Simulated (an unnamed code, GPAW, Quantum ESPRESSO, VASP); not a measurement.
# One structure in several programs: Co₃Sn₂S₂ (R-3m, 7 atoms in the cell)

Self-consistent single point, at a second geometry (lattice scaled by 0.98). First geometry:

```
CELL_PARAMETERS angstrom
      2.68118     1.54798     4.33916
     -2.68118     1.54798     4.33916
      0.00000    -3.09596     4.33916
ATOMIC_POSITIONS crystal
  Co 0.50000 0.00000 0.00000
  Co 0.00000 0.50000 0.00000
  Co 0.00000 0.00000 0.50000
  Sn 0.50000 0.50000 0.50000
  Sn 0.00000 0.00000 0.00000
  S  0.71954 0.71954 0.71954
  S  0.28046 0.28046 0.28046
```
Moments meant for the start (each program seeds them in its own way; μB, in the order of the atoms Co Co Co Sn Sn S S): 3.0 3.0 3.0 0.0 0.0 0.0 0.0.

Shared settings, as the unnamed code writes them: kpoints.mp_grid.grid = 4 4 4; scf.occupations.method = fermi_dirac; scf.occupations.width = 0.136 eV. Potentials and cutoffs stand in the table.

```csv
code,model,ΔF from the first geometry (meV/atom),pressure (GPa),largest force (eV/Å),cutoff
Quantum ESPRESSO,"LDA (PZ), PSlibrary PAW (LDA) pseudopotentials",-12.7,1.34,0.634,55 Ry
GPAW,"LDA (Perdew-Wang 92), GPAW PAW datasets LDA (gpaw-data 1.0.1)",-15.1,1.79,0.695,800 eV
VASP,"LDA (PZ), VASP's LDA PAW potentials (set 64)",-15.3,1.34,0.570,300 eV
unnamed code,"LDA (PW92), PAW files made with PBE",-17.0,1.44,0.533,default
```

For Quantum ESPRESSO (by 1.0 GPa) and VASP (by 0.4 GPa) the energy change implies a higher mean pressure, against the two pressures, than for the other programs: a sign of finite-basis (Pulay) stress.

On the unnamed code's run: the starting moments vanished: the run ended non-magnetic, which need not be the lowest state. The program warned that a starting moment was not kept.

The spread over the programs that give each value: ΔF from the first geometry within 4.3 meV/atom; pressure within 0.45 GPa; largest force within 0.162 eV/Å.

The unnamed code's pressure is given at a fixed set of plane waves, as the other plane-wave codes print theirs; with its correction for the finite basis it is 1.52 GPa. The same LDA comes in different parametrisations, which differ slightly. In the force vectors, GPAW (by 0.092) lies more than 0.08 eV/Å from the median of the plane-wave programs.

VASP's run is marked for a possible Pulay error in its stress at this cutoff; no cutoff test was made.

The starting cell comes from a database of computed structures (which also holds hypothetical and non-ambient phases and stackings), without a prior relaxation at this level. For this run, on top of that: lattice scaled by 0.98.

Left out of this page: FLEUR and SIESTA (not drawn, or without a comparable value).

Keys are those of the unnamed code.
